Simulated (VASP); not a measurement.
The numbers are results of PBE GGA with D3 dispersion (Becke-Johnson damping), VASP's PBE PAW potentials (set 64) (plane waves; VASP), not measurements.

The input files of a VASP run:

**POSCAR**
```
TiS2 monolayer
1.0
  3.4999065276   0.0000000000   0.0000000000
 -1.7499532638   3.0310082743   0.0000000000
  0.0000000000   0.0000000000  19.3541414148
S Ti
2 1
Direct
  0.6666670000   0.3333330000   0.4257973825
  0.3333330000   0.6666670000   0.5742026175
  0.0000000000   0.0000000000   0.5000000000
```

**KPOINTS**
```
kpoints
0
gamma
18 18 1
0 0 0
```

### INCAR
```
! general
SYSTEM   =  TiS2 monolayer
PREC     =  Accurate
ENCUT    =  400
LREAL    =  .FALSE.
LASPH    =  .TRUE.

! electronic loop
EDIFF    =  1E-6
NELM     =  100
ALGO     =  Normal
LMAXMIX  =  4

! smearing
ISMEAR   =  1
SIGMA    =  0.1

! functional
GGA      =  PE
IVDW     =  12

! ions
IBRION   =  2
NSW      =  30
ISIF     =  2
EDIFFG   =  -0.02

! output
LWAVE    =  .FALSE.
LCHARG   =  .FALSE.
```

POTCAR, in this order: S Ti_sv (PBE.64 set). Program: vasp_std.

The resulting files:

**OSZICAR**
```
       N       E                     dE             d eps       ncg     rms          rms(c)
DAV:   1     0.157769409956E+03    0.15777E+03   -0.10365E+04  1480   0.999E+02
DAV:   2    -0.118472608215E+01   -0.15895E+03   -0.15679E+03  1560   0.269E+02
DAV:   3    -0.231553527966E+02   -0.21971E+02   -0.21941E+02  2096   0.907E+01
DAV:   4    -0.240987488725E+02   -0.94340E+00   -0.94299E+00  1672   0.179E+01
DAV:   5    -0.241759369904E+02   -0.77188E-01   -0.77187E-01  1848   0.375E+00    0.140E+01
DAV:   6    -0.211182769722E+02    0.30577E+01   -0.46747E+01  1672   0.527E+01    0.125E+01
DAV:   7    -0.203820141168E+02    0.73626E+00   -0.29259E+01  1712   0.374E+01    0.605E+00
DAV:   8    -0.200597136351E+02    0.32230E+00   -0.77323E+00  1488   0.207E+01    0.397E+00
DAV:   9    -0.198993320121E+02    0.16038E+00   -0.88697E-01  1512   0.704E+00    0.120E+00
DAV:  10    -0.198890586390E+02    0.10273E-01   -0.10225E-01  1744   0.217E+00    0.512E-01
DAV:  11    -0.199014874221E+02   -0.12429E-01   -0.84897E-02  1696   0.187E+00    0.867E-01
DAV:  12    -0.198876641812E+02    0.13823E-01   -0.97115E-02  1720   0.206E+00    0.599E-02
DAV:  13    -0.198879043362E+02   -0.24016E-03   -0.10982E-03  1280   0.272E-01    0.715E-02
DAV:  14    -0.198878525126E+02    0.51824E-04   -0.80403E-04  1696   0.156E-01    0.264E-02
DAV:  15    -0.198879978149E+02   -0.14530E-03   -0.16311E-04  1632   0.766E-02    0.340E-02
DAV:  16    -0.198881241896E+02   -0.12637E-03   -0.30129E-05  1408   0.386E-02    0.140E-02
DAV:  17    -0.198881887030E+02   -0.64513E-04   -0.18191E-05  1600   0.220E-02    0.663E-03
DAV:  18    -0.198882305474E+02   -0.41844E-04   -0.49360E-06  1208   0.957E-03    0.388E-03
DAV:  19    -0.198882445705E+02   -0.14023E-04   -0.17606E-06  1144   0.520E-03    0.231E-03
DAV:  20    -0.198882572579E+02   -0.12687E-04   -0.74612E-07   872   0.447E-03    0.113E-03
DAV:  21    -0.198882731917E+02   -0.15934E-04   -0.13831E-06  1104   0.390E-03    0.126E-03
DAV:  22    -0.198882783178E+02   -0.51262E-05   -0.29308E-07   912   0.207E-03    0.609E-04
DAV:  23    -0.198882791046E+02   -0.78683E-06   -0.59980E-08   640   0.147E-03
   1 F= -.20657494E+02 E0= -.20657745E+02  d E =-.206575E+02
       N       E                     dE             d eps       ncg     rms          rms(c)
DAV:   1    -0.199052529295E+02   -0.16975E-01   -0.22199E+00  1184   0.689E+00    0.102E+00
DAV:   2    -0.199140631403E+02   -0.88102E-02   -0.11408E-01  1320   0.225E+00    0.508E-01
DAV:   3    -0.199134431849E+02    0.61996E-03   -0.10776E-02  1688   0.874E-01    0.252E-01
DAV:   4    -0.199133725189E+02    0.70666E-04   -0.58400E-03  1624   0.522E-01    0.259E-01
DAV:   5    -0.199131287671E+02    0.24375E-03   -0.30870E-03  1472   0.406E-01    0.493E-02
DAV:   6    -0.199131228778E+02    0.58892E-05   -0.10510E-04  1288   0.926E-02    0.196E-02
DAV:   7    -0.199131230121E+02   -0.13430E-06   -0.88089E-06  1568   0.195E-02
   2 F= -.20687258E+02 E0= -.20687516E+02  d E =-.297641E-01
       N       E                     dE             d eps       ncg     rms          rms(c)
DAV:   1    -0.199114539003E+02    0.16690E-02   -0.16810E+00  1184   0.602E+00    0.862E-01
DAV:   2    -0.199180769591E+02   -0.66231E-02   -0.86283E-02  1320   0.197E+00    0.446E-01
DAV:   3    -0.199175870721E+02    0.48989E-03   -0.77659E-03  1704   0.760E-01    0.221E-01
DAV:   4    -0.199175558572E+02    0.31215E-04   -0.42705E-03  1616   0.453E-01    0.226E-01
DAV:   5    -0.199173670750E+02    0.18878E-03   -0.23908E-03  1472   0.362E-01    0.412E-02
DAV:   6    -0.199173626140E+02    0.44609E-05   -0.80978E-05  1288   0.827E-02    0.169E-02
DAV:   7    -0.199173634854E+02   -0.87131E-06   -0.65536E-06  1512   0.166E-02
   3 F= -.20695697E+02 E0= -.20695982E+02  d E =-.382023E-01
```

**OUTCAR**
```
------------------------ aborting loop because EDIFF is reached ----------------------------------------
 Edisp (eV)   -0.77833
  FORCE on cell =-STRESS in cart. coord.  units (eV):
  Direction    XX          YY          ZZ          XY          YZ          ZX
  --------------------------------------------------------------------------------------
  Total      -2.17116    -2.17116    -0.10975     0.00000     0.00000     0.00000
  in kB     -16.94277   -16.94278    -0.85643     0.00000     0.00000     0.00000
  external pressure =      -11.58 kB  Pullay stress =        0.00 kB
  volume of cell :      205.31
      direct lattice vectors                 reciprocal lattice vectors
     3.499906528  0.000000000  0.000000000     0.285721916  0.164961608  0.000000000
    -1.749953264  3.031008274  0.000000000     0.000000000  0.329923217  0.000000000
     0.000000000  0.000000000 19.354141415     0.000000000  0.000000000  0.051668528
 POSITION                                       TOTAL-FORCE (eV/Angst)
 -----------------------------------------------------------------------------------
      1.74996      1.01034      8.29910         0.000000      0.000000      0.002636
     -0.00000      2.02067     11.05504        -0.000000     -0.000000     -0.002636
      0.00000      0.00000      9.67707         0.000000      0.000000      0.000000
 -----------------------------------------------------------------------------------
    total drift:                                0.000000      0.000000      0.000000
  FREE ENERGIE OF THE ION-ELECTRON SYSTEM (eV)
  ---------------------------------------------------
  free  energy   TOTEN  =       -20.6956966597 eV

  energy  without entropy=      -20.6965513373  energy(sigma->0) =      -20.69598155

 reached required accuracy - stopping structural energy minimisation
```
(Selected blocks of OUTCAR.)

CONTCAR:
```
TiS2 monolayer
   1.00000000000000
     3.4999065275999999    0.0000000000000000    0.0000000000000000
    -1.7499532637999999    3.0310082743000000    0.0000000000000000
     0.0000000000000000    0.0000000000000000   19.3541414148000008
  S               Ti
     2     1
Direct
     0.6666669999999968    0.3333330000000032    0.4288023506482936
     0.3333330000000032    0.6666669999999968    0.5711976493517064
     0.0000000000000000    0.0000000000000000    0.5000000000000000
```

### OUTCAR
```
 val. band max:       -2.8504508692   @ k =   0.0000   0.0000   0.0000

 cond. band min:      -2.5239587062   @ k =   0.5000  -0.0000   0.0000


 Fermi energy:        -2.5701793190

 k-point     1 :       0.0000    0.0000    0.0000
  band No.  band energies     occupation
      1     -60.5481      2.00000
      2     -36.7764      2.00000
      3     -36.7257      2.00000
      4     -36.7257      2.00000
      5     -16.0585      2.00000
      6     -14.7908      2.00000
      7      -7.0502      2.00000
      8      -5.6185      2.00000
      9      -5.6185      2.00000
     10      -3.8839      2.00000
     11      -2.8505      2.00054
     12      -2.8505      2.00054
     13      -2.3470     -0.00706
     14      -2.3470     -0.00706
     15      -1.5482     -0.00000
     16       0.8221      0.00000

 k-point     2 :       0.0556    0.0000    0.0000
  band No.  band energies     occupation
      1     -60.5479      2.00000
      2     -36.7759      2.00000
      3     -36.7286      2.00000
      4     -36.7264      2.00000
      5     -16.0259      2.00000
      6     -14.7828      2.00000
      7      -7.0132      2.00000
      8      -5.7113      2.00000
      9      -5.6047      2.00000
     10      -3.8005      2.00000
     11      -3.1835      2.00000
     12      -3.0463      2.00000
     13      -2.2241     -0.00001
     14      -2.1568     -0.00000
     15      -1.4913     -0.00000
     16       0.6788      0.00000

 k-point     3 :       0.1111    0.0000    0.0000
  band No.  band energies     occupation
      1     -60.5473      2.00000
      2     -36.7743      2.00000
      3     -36.7372      2.00000
      4     -36.7283      2.00000
      5     -15.9300      2.00000
      6     -14.7597      2.00000
      7      -6.9048      2.00000
      8      -5.9306      2.00000
      9      -5.5660      2.00000
     10      -3.8077      2.00000
     11      -3.6211      2.00000
     12      -3.3629      2.00000
     13      -2.1547     -0.00000
...
```

The cell holds a wide vacuum, so values per volume refer to the whole cell.

The cell is a sheet with vacuum, built from a generated structure.
